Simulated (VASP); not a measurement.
A run of VASP 6.6.1 is set up as follows.

File INCAR:

```
  PREC = Accurate
  ENCUT = 600
  EDIFF = 1E-7
  ISMEAR = 0
  SIGMA = 0.05
  LREAL = False
  LASPH = True
  NELM = 60
  ALGO = Normal
  ISIF = 3
  LWAVE = False
  LCHARG = False
  GGA = PE
  IBRION = 2
  NSW = 60
  EDIFFG = -0.01
```

The input KPOINTS:

```
Automatic mesh
0
Gamma
  5 5 6
```

File POSCAR:

```
Cs2GeCl
1.0
    5.2781000800      0.0000000000      0.0000000000
    0.0000000000      5.2781000800      0.0000000000
    0.0000000000      0.0000000000      4.9962220800
Cs Ge Cl
2 1 1
Direct
    0.0000000000      0.5000000000      0.5000000000
    0.5000000000      0.0000000000      0.5000000000
    0.5000000000      0.5000000000      0.0000000000
    0.0000000000      0.0000000000      0.0000000000
```

Potentials or basis: VASP PAW PBE potentials, release 64 (Cs_sv, Ge_d, Cl).

Launch:

```sh
$ cat potpaw_PBE.64/Cs_sv/POTCAR potpaw_PBE.64/Ge_d/POTCAR potpaw_PBE.64/Cl/POTCAR > POTCAR
$ mpirun -np 1 vasp_std > vasp.out
```

Task: What does it give for the band gap on the k mesh?

Result: None (metal or under the smearing width).

Task: What does it give for the relaxed cell?

Result: a = 6.343 Å, b = 6.343 Å, c = 3.882 Å, α = 90.00°, β = 90.00°, γ = 90.00°.

Task: What does it give for the relaxed volume?

Result: 39.05 Å³/atom.

Task: Predict the space group after relaxing (to 0.05 Å).

Result: P4/mmm (No. 123).

Final structure:
```
CELL_PARAMETERS angstrom
6.34310 0.00000 0.00000
0.00000 6.34310 0.00000
0.00000 0.00000 3.88227
ATOMIC_POSITIONS crystal
Cs 0.00000 0.50000 0.50000
Cs 0.50000 0.00000 0.50000
Ge 0.50000 0.50000 0.00000
Cl 0.00000 0.00000 0.00000
```

Caveat: an odd number of electrons without spin polarisation forces a metal; a magnetic or distorted state may lie lower. The run has no spin-orbit coupling, so splittings on Cs are missing.

Time and hardware: the PBE cell relaxation behind this (4 atoms in its input) took 17 min (wall time) on one MPI rank of Intel Xeon Platinum 8375C (Ice Lake). The host was shared with other jobs, which can slow a run.
